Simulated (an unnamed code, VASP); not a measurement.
**W8N (W(110)-c(2x2)-N, top site) in two plane-wave programs**

Wanted: the spread between two codes on one cell, functional and k mesh. Of the first pair: The structure shown is the start of the unnamed-code relaxation below; VASP solves that cell, so the two are compared at the walk's first step.

Calculated with the unnamed code; plane waves, with VASP 6.6.1 beside it; PBE with D3(BJ).

## Step 1: Set-up

The cell holds 9 atoms: 8 W and 1 N. Cell: a = 4.469 Å, b = 3.160 Å, c = 26.080 Å, α = 90.0°, β = 90.0°, γ = 90.0°. Vacuum lies along c.

## Step 2: unnamed code: relaxation, PBE with D3(BJ)

The unnamed code runs on its default PAW (the set named soft_2) files.

The two programs are compared at the cell with which this relaxation starts, whose forces are those of its first step.

The input, input.yaml:

```yaml
crystal:
  lattice:
    - [4.4689148571, 0.0, 0.0]
    - [0.0, 3.16, 0.0]
    - [0.0, 0.0, 26.079515379]
  atoms:
    - { symbol: W, position: [0.0, 0.0, 0.3259263018] }
    - { symbol: W, position: [0.5, 0.5, 0.3259263018] }
    - { symbol: W, position: [0.0, 0.5, 0.4116049425] }
    - { symbol: W, position: [0.5, 0.0, 0.4116049425] }
    - { symbol: W, position: [0.0, 0.0, 0.4972835833] }
    - { symbol: W, position: [0.5, 0.5, 0.4972835833] }
    - { symbol: W, position: [0.0, 0.5, 0.582962224] }
    - { symbol: W, position: [0.5, 0.0, 0.582962224] }
    - { symbol: "N", position: [0.5, 0.0, 0.6740736982] }
kpoints:
  mp_grid: { grid: [6, 9, 1] }
hamiltonian:
  xc: pbe
  dispersion: d3bj
scf:
  occupations: { method: fermi_dirac, width: 0.1 }
  convergence: { dr2_threshold: 1.0e-08 }
efield:
  axis: 3
  dipole_correction: true
  ramp_position: 0.97
  ramp_width: 0.06
relax:
  f_tol: 0.015
  max_steps: 90
  constraints: [{ sites: [0, 1, 2, 3] }]
output:
  write_potential: true
  write_density: true
  volumetric_format: npy
```

Run with:

```sh
dft run input.yaml --threads 2 --pin off --max-ram 3072MiB --backend cpu --events-out ev --progress --plain --runs-dir out
```

Numbers of over 12 decimals in the logs are rounded to 6 here.

Output:

```text
Engine: dft, aarch64-unknown-linux-gnu
Pseudopotentials: kind: paw
Pseudopotential: W, paw, valence charge 14, recommended cutoff 420 eV (normal), W.paw
Pseudopotential: N, paw, valence charge 5, recommended cutoff 420 eV (normal), N.paw
Functional definition: PBE
  parameter kappa = 0.804
  parameter beta = 0.066725
  exchange = pbe_x(kappa = kappa, mu = beta*pi^2/3)
  correlation = pbe_c(beta = beta)
Crystal: 9 atoms, lattice volume = 368.289 Å³
Basis set: ecut = 420 eV, 7195 PW (Γ), exchange–correlation on 60×48×360 points (8 copies of the dense FFT grid, shifted against one another)
Bands: 71, of which v1, the nominal top of the filled ones, is band 59 counted from 1 (58 counted from 0)
Symmetry: 4 space group operations
Space group: Pmm2 (ITA 25), of the structure as read, at distance tolerance 7.2e-5 Å
k-points: 20 of 54
Non-local potential: W, projectors of the file, l = 0: 3, l = 1: 2, l = 2: 2, l = 3: 1
Non-local potential: N, projectors of the file, l = 0: 2, l = 1: 2, l = 2: 1
PAW form: soft (Blöchl's): semilocal exchange-correlation on the pseudo side does not see the compensation charge
PAW one-centre angular grid: W, 590 points (default); XC on 64 Gauss nodes
PAW one-centre angular grid: N, 110 points (default); XC on 64 Gauss nodes
Initial density: superposition of atomic densities (neutral atoms: chi_scale 0, normalization atom), corrected by the library's trained network
Initial wavefunctions: pseudopotential atomic-orbital guess
Functional: x = pbe(κ = 0.804, μ = 0.219515), c = pbe(β = 0.066725)
SCF iter   1: F=—  HF=-83457.541592 eV  |F-HF|=—  |Δ(HF+E_count)|=         —  Δρ=1.06e-2  dr2=5.22e0  ethr=1.77e-3  p=-0.168 e·Å  D=-8.27e-2 V/Å  ΔV_dip=2.16 eV  dr2_dipole=1.73e0  V_vac-E_F(+/−)=7.28/5.13 eV  ⟨swp⟩=9.1  Hψ=6925  notcnv=0
efield: sawtooth ramp at fractional position 0.9700 (set: `efield.ramp_position`, or a place that a band, a saddle search or an elastic batch's reference lends), width 0.0600; the density the first Hamiltonian is built on has a dipole p = -0.168 e·Å; the dipole correction subtracts the counter field D = -8.27e-2 V/Å, which shifts the + side's vacuum level by +2.16 eV against the − side's; the planar-averaged density in the ramp window peaks in size at 2.1e-5 e/Å³
preconditioner: auto → LDOS  [metal: Δε(μ)=0.012 eV  Ē_g=4.826 eV  σ=0.100 eV  W_gap=0.03  n_scr=66 (ndim 8)  ℏωp=14.1 eV  f_vac=0.550  D(μ)=7.45/eV (n_scr^D=36)  β→1.0]
SCF iter   2: F=—  HF=-83457.402757 eV  |F-HF|=—  |Δ(HF+E_count)|=   1.39e-1  Δρ=6.44e-3  dr2=5.98e-1  ethr=1.77e-3  p=-0.199 e·Å  D=-9.79e-2 V/Å  ΔV_dip=2.55 eV  dr2_dipole=1.84e-1  V_vac-E_F(+/−)=7.42/4.87 eV  ⟨swp⟩=3.0  Hψ=2019  notcnv=0
SCF iter   3: F=—  HF=-83457.380592 eV  |F-HF|=—  |Δ(HF+E_count)|=   2.22e-2  Δρ=1.09e-3  dr2=8.27e-3  ethr=5.11e-4  p=-0.194 e·Å  D=-9.55e-2 V/Å  ΔV_dip=2.49 eV  dr2_dipole=4.27e-4  V_vac-E_F(+/−)=7.38/4.89 eV  ⟨swp⟩=2.2  Hψ=1728  notcnv=0
SCF iter   4: F=—  HF=-83457.381274 eV  |F-HF|=—  |Δ(HF+E_count)|=   6.83e-4  Δρ=2.55e-4  dr2=3.75e-4  ethr=7.07e-6  p=-0.196 e·Å  D=-9.64e-2 V/Å  ΔV_dip=2.51 eV  dr2_dipole=5.78e-6  V_vac-E_F(+/−)=7.40/4.88 eV  ⟨swp⟩=2.5  Hψ=2121  notcnv=0
SCF iter   5: F=—  HF=-83457.381390 eV  |F-HF|=—  |Δ(HF+E_count)|=   1.16e-4  Δρ=1.01e-4  dr2=8.45e-5  ethr=3.21e-7  p=-0.197 e·Å  D=-9.69e-2 V/Å  ΔV_dip=2.53 eV  dr2_dipole=1.63e-5  V_vac-E_F(+/−)=7.41/4.88 eV  ⟨swp⟩=3.1  Hψ=2696  notcnv=0
SCF iter   6: F=—  HF=-83457.381350 eV  |F-HF|=—  |Δ(HF+E_count)|=   4.03e-5  Δρ=3.97e-5  dr2=2.15e-5  ethr=7.22e-8  p=-0.198 e·Å  D=-9.72e-2 V/Å  ΔV_dip=2.53 eV  dr2_dipole=3.05e-6  V_vac-E_F(+/−)=7.41/4.88 eV  ⟨swp⟩=2.0  Hψ=1985  notcnv=0
SCF iter   7: F=—  HF=-83457.381355 eV  |F-HF|=—  |Δ(HF+E_count)|=   4.81e-6  Δρ=1.19e-5  dr2=1.19e-6  ethr=1.84e-8  p=-0.198 e·Å  D=-9.72e-2 V/Å  ΔV_dip=2.54 eV  dr2_dipole=6.87e-9  V_vac-E_F(+/−)=7.42/4.88 eV  ⟨swp⟩=2.3  Hψ=2130  notcnv=0
SCF iter   8: F=—  HF=-83457.381319 eV  |F-HF|=—  |Δ(HF+E_count)|=   3.56e-5  Δρ=3.39e-6  dr2=7.26e-8  ethr=1.02e-9  p=-0.198 e·Å  D=-9.73e-2 V/Å  ΔV_dip=2.54 eV  dr2_dipole=2.13e-9  V_vac-E_F(+/−)=7.42/4.88 eV  ⟨swp⟩=3.2  Hψ=2739  notcnv=0
SCF iter   9: F=-83457.381320 eV  HF=-83457.381319 eV  |F-HF|=2.47e-8  |Δ(HF+E_count)|=   1.56e-7  Δρ=1.17e-6  dr2=8.67e-9  ethr=8.55e-12  p=-0.198 e·Å  D=-9.73e-2 V/Å  ΔV_dip=2.54 eV  dr2_dipole=8.42e-10  V_vac-E_F(+/−)=7.42/4.88 eV  ⟨swp⟩=12.2  Hψ=11955  notcnv=0
SCF 1 converged in 9 iterations: F = -83457.381320 eV  dr2 = 8.67e-9
  greatest PAW one-centre occupation: 1.000 electrons in one spin orbital (limit 2), on the W atom at site 7 (counted from 0), in its partial waves of l = 0
relax step   1: F+E_penalty+E_count = -83457.38131952 eV  Δ(F+E_penalty+E_count) = +0.000e0 eV  max|allowed force component| = 5.104e0 eV/Å  Δτ_max = 0.0000 Å  (9 SCF iters, accepted)
Initial density: handed on by an earlier stage of this run
[...]
SCF iter   5: F=—  HF=-83460.178696 eV  |F-HF|=—  |Δ(HF+E_count)|=   3.06e-5  Δρ=7.45e-6  dr2=6.12e-7  ethr=8.28e-9  p=-0.179 e·Å  D=-8.80e-2 V/Å  ΔV_dip=2.29 eV  dr2_dipole=5.03e-8  V_vac-E_F(+/−)=7.20/4.90 eV  ⟨swp⟩=2.0  Hψ=1866  notcnv=0
SCF iter   6: F=—  HF=-83460.178696 eV  |F-HF|=—  |Δ(HF+E_count)|=   3.83e-9  Δρ=2.10e-6  dr2=4.37e-8  ethr=5.23e-10  p=-0.179 e·Å  D=-8.80e-2 V/Å  ΔV_dip=2.30 eV  dr2_dipole=2.73e-9  V_vac-E_F(+/−)=7.20/4.90 eV  ⟨swp⟩=2.2  Hψ=2296  notcnv=0
SCF iter   7: F=-83460.178696 eV  HF=-83460.178696 eV  |F-HF|=6.96e-9  |Δ(HF+E_count)|=   1.71e-8  Δρ=4.32e-7  dr2=1.72e-9  ethr=8.55e-12  p=-0.179 e·Å  D=-8.80e-2 V/Å  ΔV_dip=2.30 eV  dr2_dipole=1.02e-11  V_vac-E_F(+/−)=7.20/4.90 eV  ⟨swp⟩=12.0  Hψ=11449  notcnv=0
SCF 7 converged in 7 iterations: F = -83460.178696 eV  dr2 = 1.72e-9
relax step   7: F+E_penalty+E_count = -83460.17869559 eV  Δ(F+E_penalty+E_count) = -9.398e-5 eV  max|allowed force component| = 2.794e-3 eV/Å  Δτ_max = 0.0035 Å  (7 SCF iters, accepted)
NSCF: frozen V_eff on 20 k-points
the band table was solved once a step of the walk had ended and its energy, with any forces and stress, was formed, with the checks that follow a solve (6802 applications of the Hamiltonian). They found nothing against the state; the energy, forces and stress were not computed again (output.eigenvalues in the input reference)
WARN: The output density's exchange-correlation potential varies sharply where the density is thin. Do not read a vacuum level from v_tot or v_xc, or from such a field of the output density. On a cell that repeats whose density bears no net charge and no dipole along the vacuum's axis use v_es (v_loc + v_h of the components); under efield.dipole_correction with no amplitude use v_es + v_field, which holds any externa [...]
SCF converged after 7 iterations
Free energy (F): -83460.178696 eV
Harris-Foulkes:  -83460.178696 eV  (|F-HF|=6.96e-9)
Internal energy: -83459.972420 eV  (E = F + TS)
E sigma→0 (E₀):  -83460.075558 eV
Entropy (-TS):   -0.206276 eV (-22.920 meV/atom)
Fermi energy:    4.088867 eV
Dipole field:    D = -0.088008 V/Å  (p = -0.179121 e·Å, saw-weighted, corrected)
Work function:   Φ+ = 7.1952 eV   Φ− = 4.9000 eV
Levels:          The Fermi level and band energies are counted from a zero that moves with the ramp; work functions are not
--- Per-component energies (eV) ---
  E_band       = -2711.772753
  E_kinetic    = 3714.496134
  E_local      = -162226.558904  (includes V_loc(G=0)·N_el)
  E_nonlocal   = 56.499408
  E_hartree    = 79373.320744
  E_xc         = -2186.773923
  E_vxc        = -1974.800717  (∫ρ·V_xc dr)
  E_paw        = -68626.829182  (= ΣΔE_a)
  E_vpaw       = -1018.191541  (= ΣTr[D̂ρ^β])
  E_aug_tail   = -0.000379  (compensation charges beyond the density's cutoff)
  E_efield     = 0.007882  (sawtooth field / dipole correction)
  E_vefield    = -9.868531  (∫n·V_field dr)
  E_ewald      = 66440.057624
  E_disp       = -4.191824  (pairwise vdW)
  E_smearing   = -0.206276  (= −TS)
  E_closure    = 0.000000  (closes the sum)
  Σ components = -83460.178696   (vs F -83460.178696, Δ=0.00e0)
--- Forces (eV/Å), atoms counted from 1 ---
  atom   1  W      0.00000000     0.00000000     0.69941815
  atom   2  W     -0.00000000     0.00000000     0.34690189
  atom   3  W      0.00000000     0.00000000    -0.78185185
  atom   4  W      0.00000000    -0.00000000    -0.25826735
  atom   5  W     -0.00000000     0.00000000    -0.00082339
  atom   6  W      0.00000000    -0.00000000     0.00052632
  atom   7  W      0.00000000    -0.00000000    -0.00279440
  atom   8  W     -0.00000000    -0.00000000    -0.00095340
  atom   9  N      0.00000000     0.00000000    -0.00214719
  max |Σ_I F_I| component: 8.78e-6 eV/Å
--- Band table (eV; the first three rows and the last of 20) ---
  k-point 0: bands = [... 55 lower, 3.5782, 3.8133, 4.1397, 4.8140, 5.0645, 5.3309, 5.3658, 5.5160, ... 8 higher]
  k-point 1: bands = [... 55 lower, 3.4415, 3.7319, 4.1360, 4.5333, 5.1462, 5.1930, 5.5536, 5.8391, ... 8 higher]
  k-point 2: bands = [... 55 lower, 3.0110, 3.4641, 3.7470, 4.4491, 4.5498, 5.0850, 5.5171, 5.6542, ... 8 higher]
  k-point 19: bands = [... 55 lower, 4.0434, 4.6632, 4.9208, 5.3392, 5.6421, 5.7835, 5.9184, 6.1256, ... 8 higher]
--- Relaxed structure (7 steps of the walk, 6 accepted, 0 SCFs on fresh bases) ---
  F+E_penalty+E_count = -83460.17869559 eV   max|allowed force component| = 2.794e-3 eV/Å
  atoms:
    - { symbol: W, position: [0.0, 0.0, 0.325926] }
    - { symbol: W, position: [0.5, 0.500000, 0.325926] }
    - { symbol: W, position: [0.0, 0.500000, 0.4116049425] }
    - { symbol: W, position: [0.5, 0.0, 0.4116049425] }
    - { symbol: W, position: [0, 0, 0.499328] }
    - { symbol: W, position: [0.5, 0.500000, 0.495224] }
    - { symbol: W, position: [0, 0.500000, 0.582639] }
    - { symbol: W, position: [0.5, 0, 0.585511] }
    - { symbol: N, position: [0.5, 0, 0.652959] }
```

It took 5.1 min on 2 threads of Arm Neoverse N1, shared host; peak memory 0.81 GiB.

## Step 3: VASP: single point, PBE with D3(BJ), start cell, pair 1

The same cell, functional, mesh and smearing now go to VASP, with its own data sets.

Lines of VASP's logs that name or quote its potential files are left out.

The input, INCAR:

```
SYSTEM = W8N
PREC = Accurate
ENCUT = 520
EDIFF = 1E-06
NELM = 120
ISMEAR = -1
SIGMA = 0.1
LREAL = .FALSE.
ALGO = Normal
GGA = PE
IVDW = 12
NBANDS = 35
LASPH = .TRUE.
LORBIT = 11
LWAVE = .FALSE.
LCHARG = .FALSE.
ISIF = 2
LDIPOL = .TRUE.
IDIPOL = 3
DIPOL = 0.5 0.5 0.477
LVHAR = .TRUE.
GGA_COMPAT = .FALSE.
NELMDL = -8
KPAR = 2
```

The input, POSCAR:

```
W8N
1.0
    4.4689148571      0.0000000000      0.0000000000
    0.0000000000      3.1600000000      0.0000000000
    0.0000000000      0.0000000000     26.0795153790
W N
8 1
Direct
    0.9999999041      0.0000000000      0.3259263018
    0.4999999041      0.5000000000      0.3259263018
    0.9999999041      0.5000000000      0.4116049261
    0.4999999041      0.0000000000      0.4116049261
    0.9999999041      0.0000000000      0.4972835887
    0.4999999041      0.5000000000      0.4972835887
    0.9999999041      0.5000000000      0.5829622130
    0.4999999041      0.0000000000      0.5829622130
    0.4999999041      0.0000000000      0.6740736837
```

The input, KPOINTS:

```
Automatic mesh
0
Gamma
6 9 1
0 0 0
```

Potentials, in the order of the species: W and N (PBE family, release 64).

Run with:

```sh
mpirun -np 2 vasp_std
```

Output:

```text
[banner, memory and clock lines left out]
running    2 mpi-ranks, on    1 nodes
 distrk:  each k-point on    1 cores,    2 groups
 distr:  one band on    1 cores,    1 groups

 POSCAR found type information on POSCAR W N
 POSCAR found :  2 types and       9 ions
 LDA part: xc-table for (Slater+PW92), standard interpolation
 POSCAR, INCAR and KPOINTS ok, starting setup
 FFT: planning ... GRIDC
 FFT: planning ... GRID_SOFT
 FFT: planning ... GRID
 WAVECAR not read
 entering main loop
       N       E                     dE             d eps       ncg     rms          rms(c)
DAV:   1     0.287592141531E+03    0.28759E+03   -0.19684E+04  1400   0.119E+03
DAV:   2    -0.705195201646E+02   -0.35811E+03   -0.34345E+03  2008   0.265E+02
DAV:   3    -0.108057449312E+03   -0.37538E+02   -0.35902E+02  1704   0.811E+01
DAV:   4    -0.111039703379E+03   -0.29823E+01   -0.28869E+01  2336   0.193E+01
DAV:   5    -0.111147291547E+03   -0.10759E+00   -0.10567E+00  2192   0.368E+00
DAV:   6    -0.111152828873E+03   -0.55373E-02   -0.54692E-02  2416   0.618E-01
DAV:   7    -0.111153179675E+03   -0.35080E-03   -0.34794E-03  2248   0.124E-01
DAV:   8    -0.111153221350E+03   -0.41675E-04   -0.41461E-04  2400   0.275E-02    0.536E+01
DAV:   9    -0.180616620402E+03   -0.69463E+02   -0.69837E+02  2394   0.772E+01    0.398E+01
DAV:  10    -0.300822799951E+03   -0.12021E+03   -0.34881E+03  2703   0.145E+02    0.610E+01
DAV:  11    -0.139261214452E+03    0.16156E+03   -0.69341E+02  2124   0.105E+02    0.294E+01
DAV:  12    -0.987229241174E+02    0.40538E+02   -0.30844E+02  2328   0.509E+01    0.146E+01
DAV:  13    -0.104317009247E+03   -0.55941E+01   -0.82325E+01  2312   0.335E+01    0.115E+01
DAV:  14    -0.104050761112E+03    0.26625E+00   -0.69197E+00  2336   0.980E+00    0.948E+00
[...]
DAV:  34    -0.103124823145E+03   -0.12596E-04   -0.37579E-06  1477   0.790E-03    0.504E-03
DAV:  35    -0.103124828640E+03   -0.54951E-05   -0.13620E-06  1112   0.401E-03    0.602E-03
DAV:  36    -0.103124832727E+03   -0.40869E-05   -0.60705E-07   974   0.296E-03    0.326E-03
DAV:  37    -0.103124835868E+03   -0.31409E-05   -0.45750E-07   974   0.215E-03    0.136E-03
DAV:  38    -0.103124837039E+03   -0.11713E-05   -0.36007E-07   910   0.190E-03    0.856E-04
DAV:  39    -0.103124838071E+03   -0.10318E-05   -0.32280E-07   910   0.158E-03    0.165E-03
DAV:  40    -0.103124839556E+03   -0.14851E-05   -0.33602E-07   910   0.145E-03    0.748E-04
DAV:  41    -0.103124840239E+03   -0.68267E-06   -0.16847E-07   862   0.107E-03
   1 F= -.10728285E+03 E0= -.10716445E+03  d E =-.236801E+00
```

From OUTCAR (step 3):

```text
ion  position               nearest neighbor table
   1  1.000  0.000  0.326-   3 2.74   3 2.74   2 2.74   2 2.74   2 2.74   2 2.74   4 3.16   4 3.16

  LATTYP: Found a simple orthorhombic cell.
 ALAT       =     3.1600000000
 B/A-ratio  =     1.4142135624
 C/A-ratio  =     8.2530111959

 Subroutine GETGRP returns: Found  4 space group operations
 (whereof  4 operations were pure point group operations)

The static configuration has the point symmetry C_2v.

 Found     20 irreducible k-points:

   k-points           NKPTS =     20   k-points in BZ     NKDIM =     20   number of bands    NBANDS=     35

   dimension x,y,z NGX =    36 NGY =   24 NGZ =  196
   dimension x,y,z NGXF=    72 NGYF=   48 NGZF=  392

   ENCUT  =  520.0 eV  38.22 Ry    6.18 a.u.   8.31  5.88 48.49*2*pi/ulx,y,z

   NELECT =      53.0000    total number of electrons

 k-points in reciprocal lattice and weights: Automatic mesh
   0.00000000  0.00000000  0.00000000       0.019
   0.16666667  0.00000000  0.00000000       0.037
   0.33333333  0.00000000  0.00000000       0.037
   0.50000000  0.00000000  0.00000000       0.019
   0.00000000  0.11111111  0.00000000       0.037
   0.16666667  0.11111111  0.00000000       0.074
   0.33333333  0.11111111  0.00000000       0.074
   0.50000000  0.11111111  0.00000000       0.037
   0.00000000  0.22222222  0.00000000       0.037
[...]
0.33333333  0.44444444  0.00000000       0.074
   0.50000000  0.44444444  0.00000000       0.037

 dipolmoment           0.000000      0.000000      0.196990 electrons x Angstroem

 average (electrostatic) potential at core
       1 -46.6864       2 -46.7258       3 -46.8090       4 -46.8064       5 -46.7518
       6 -46.7107       7 -46.9051       8 -46.7753       9 -70.1480

 E-fermi :  -1.0220

 k-point     1 :       0.0000    0.0000    0.0000
  band No.  band energies     occupation
    ...
     21      -2.3503      2.00000
     22      -1.8296      1.99938
     23      -1.7293      1.99831
     24      -1.6227      1.99509
     25      -0.9196      0.52829
     26      -0.6718      0.05849
     27      -0.4454      0.00624
     28      -0.1320      0.00027
     29      -0.0381      0.00011
     30       0.0593      0.00004
    ...

 k-point     2 :       0.1667    0.0000    0.0000
  band No.  band energies     occupation
    ...
     21      -2.1518      1.99998
     22      -2.0593      1.99994
     23      -1.9906      1.99988
     24      -1.8760      1.99961
     25      -1.3960      1.95356
     26      -0.7272      0.09961
     27      -0.6796      0.06310
     28      -0.4177      0.00474
     29      -0.2319      0.00074
     30      -0.1010      0.00020
    ...

 k-point     3 :       0.3333    0.0000    0.0000
  band No.  band energies     occupation
    ...
     24      -1.5731      1.99194
     25      -1.5367      1.98843
     26      -1.3713      1.94095
     27      -1.2582      1.82766
     28      -0.9881      0.83192
     29      -0.7358      0.10812
     30      -0.6557      0.04999
     31      -0.4740      0.00830
     32      -0.3973      0.00386
     33      -0.3736      0.00305
    ...

 Edisp (eV)   -4.15801

  Total     -10.49475   -12.92102   -17.53191     0.00000     0.00000     0.00000
  in kB     -45.65559   -56.21066   -76.26955     0.00000     0.00000     0.00000
  external pressure =      -59.38 kB  Pullay stress =        0.00 kB

  energy-cutoff  :      520.00
  volume of cell :      368.29
      direct lattice vectors                 reciprocal lattice vectors
     4.468914857  0.000000000  0.000000000     0.223767969  0.000000000  0.000000000
     0.000000000  3.160000000  0.000000000     0.000000000  0.316455696  0.000000000
     0.000000000  0.000000000 26.079515379     0.000000000  0.000000000  0.038344271

 POSITION                                       TOTAL-FORCE (eV/Angst)
 -----------------------------------------------------------------------------------
      4.46891      0.00000      8.50000         0.000000      0.000000      0.755296
      2.23446      1.58000      8.50000         0.000000      0.000000      0.608403
      4.46891      1.58000     10.73446         0.000000      0.000000     -0.690129
      2.23446      0.00000     10.73446         0.000000      0.000000     -0.404371
      4.46891      0.00000     12.96891         0.000000      0.000000      0.710964
      2.23446      1.58000     12.96891         0.000000      0.000000     -0.244749
      4.46891      1.58000     15.20337         0.000000      0.000000     -0.051584
      2.23446      0.00000     15.20337         0.000000      0.000000      4.425358
      2.23446      0.00000     17.57952         0.000000      0.000000     -5.109186
 -----------------------------------------------------------------------------------
    total drift:                                0.000365     -0.000000      0.000109

  FREE ENERGIE OF THE ION-ELECTRON SYSTEM (eV)
  ---------------------------------------------------
  free  energy   TOTEN  =      -107.2828496098 eV

  energy  without entropy=     -107.0460490669  energy(sigma->0) =     -107.16444934

 vacuum level on the upper side and lower side of the slab         6.395         3.871

 total charge
# of ion       s       p       d       tot
------------------------------------------
    1        0.677   0.533   4.037   5.247
    2        0.676   0.536   4.031   5.243
    3        0.679   0.708   4.179   5.566
    4        0.679   0.706   4.180   5.565
    5        0.676   0.716   4.177   5.569
    6        0.677   0.707   4.193   5.578
    7        0.647   0.514   4.028   5.188
    8        0.666   0.600   4.023   5.289
    9        1.365   1.906   0.000   3.270
--------------------------------------------------
tot          6.743   6.926  32.848  46.516

[... 3 further parts left out ...]
```

This run has no spin polarisation, so a moment on W, if there is one, isn't seen. Its electron count is odd, so without a moment it is a metal by construction. The data set W keeps the semicore shell frozen, which is cheaper and a little less accurate.

(Continued in part 2 of 2.)

[Lines on the potential files, build, host, timing and source positions are cut from VASP's logs without a mark.]

[Logs are printed without paths, hosts, clocks, repeated set-up lines and the standing remarks that a program may print on its own settings, such as how far it seeks lower states.]

[Hosts, paths, dates, database ids (printed as entryN), source tags and the programs' standing remarks are cut or masked in the printed files.]

[VASP runs that did not converge can be left out without a line of their own.]
